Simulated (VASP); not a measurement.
OSZICAR of a VASP run on ZrO₂ (fluorite):

File OSZICAR:
```
       N       E                     dE             d eps       ncg     rms          rms(c)
DAV:   1     0.189080597911E+03    0.18908E+03   -0.14233E+04   640   0.146E+03
DAV:   2    -0.275738978856E+02   -0.21665E+03   -0.21365E+03   832   0.381E+02
DAV:   3    -0.347193303332E+02   -0.71454E+01   -0.71403E+01   912   0.723E+01
DAV:   4    -0.349441812110E+02   -0.22485E+00   -0.22479E+00   944   0.934E+00
DAV:   5    -0.349473302628E+02   -0.31491E-02   -0.31490E-02   792   0.951E-01    0.241E+01
DAV:   6    -0.286511541368E+02    0.62962E+01   -0.36679E+01   720   0.467E+01    0.954E+00
DAV:   7    -0.285971679034E+02    0.53986E-01   -0.14077E+00   896   0.971E+00    0.598E+00
DAV:   8    -0.285681117961E+02    0.29056E-01   -0.17429E-01   840   0.433E+00    0.457E-01
DAV:   9    -0.285689724616E+02   -0.86067E-03   -0.14046E-02   816   0.879E-01    0.327E-01
DAV:  10    -0.285701550083E+02   -0.11825E-02   -0.46894E-03   760   0.702E-01    0.129E-01
DAV:  11    -0.285701858816E+02   -0.30873E-04   -0.15189E-03   856   0.320E-01    0.130E-01
DAV:  12    -0.285701309947E+02    0.54887E-04   -0.33141E-04   736   0.143E-01    0.542E-03
DAV:  13    -0.285701326470E+02   -0.16523E-05   -0.11195E-05   816   0.246E-02    0.368E-03
DAV:  14    -0.285701329086E+02   -0.26161E-06   -0.19387E-06   640   0.961E-03
   1 F= -.28570133E+02 E0= -.28570133E+02  d E =-.285701E+02
```

**Question.** Which electronic solver shows in the log?

**Answer.** It is blocked Davidson (ALGO = Normal, or the opening steps of other solvers). The INCAR had ALGO = Normal.

**Question.** Can the final energy be trusted as converged?

**Answer.** Self-consistency was reached. It stopped with EDIFF = 1E-6, NELM = 100, NSW = 60 and EDIFFG = -0.02 after 1 ionic step (PBE GGA, plane waves, VASP's PBE PAW potentials (set 64)).

The compound is ZrO2 in the fluorite structure, the high-temperature cubic form, which is unstable at 0 K; the monoclinic form is the stable one. It was relaxed first. The start is the result of an earlier pass.
